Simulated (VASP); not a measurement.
OSZICAR of a VASP run on HgS (zinc blende):

File OSZICAR:
```
       N       E                     dE             d eps       ncg     rms          rms(c)
DAV:   1     0.119709217958E+03    0.11971E+03   -0.88068E+03  1456   0.124E+03
DAV:   2     0.443187926726E+01   -0.11528E+03   -0.10890E+03  1636   0.286E+02
DAV:   3    -0.806540670498E+00   -0.52384E+01   -0.52132E+01  1746   0.624E+01
DAV:   4    -0.849436618493E+00   -0.42896E-01   -0.42883E-01  1661   0.589E+00
DAV:   5    -0.850077398960E+00   -0.64078E-03   -0.64077E-03  1751   0.717E-01    0.899E+00
DAV:   6    -0.425839934346E+00    0.42424E+00   -0.92901E-01  2169   0.149E+01    0.699E+00
DAV:   7    -0.421957357064E+00    0.38826E-02   -0.15836E-01  1491   0.332E+00    0.343E+00
DAV:   8    -0.419944996729E+00    0.20124E-02   -0.17509E-02  1606   0.193E+00    0.264E-01
DAV:   9    -0.419532766442E+00    0.41223E-03   -0.26019E-03  1671   0.841E-01    0.787E-02
DAV:  10    -0.419569907624E+00   -0.37141E-04   -0.23250E-04  1536   0.174E-01    0.683E-02
DAV:  11    -0.419574280329E+00   -0.43727E-05   -0.14942E-05  1711   0.330E-02    0.655E-02
DAV:  12    -0.419584205581E+00   -0.99253E-05   -0.12809E-05  1506   0.304E-02    0.199E-02
DAV:  13    -0.419586214969E+00   -0.20094E-05   -0.53827E-06  1481   0.230E-02    0.107E-02
DAV:  14    -0.419586147319E+00    0.67651E-07   -0.16913E-07  1512   0.560E-03
   1 F= -.41958615E+00 E0= -.41963166E+00  d E =0.136534E-03
```

Problem. Which electronic solver shows in the log?

Solution. It is blocked Davidson (ALGO = Normal, or the opening steps of other solvers). The INCAR had ALGO = Normal.

Problem. Can the final energy be trusted as converged?

Solution. The calculation finished and met its thresholds. It stopped with EDIFF = 1E-7, NELM = 100 (optB86b-vdW, plane waves, VASP's PBE PAW potentials (set 64)).

The compound is HgS in the zinc blende structure, metacinnabar; cinnabar is the stable form. This cell is one point of a volume scan, at 1.03 of the reference volume.
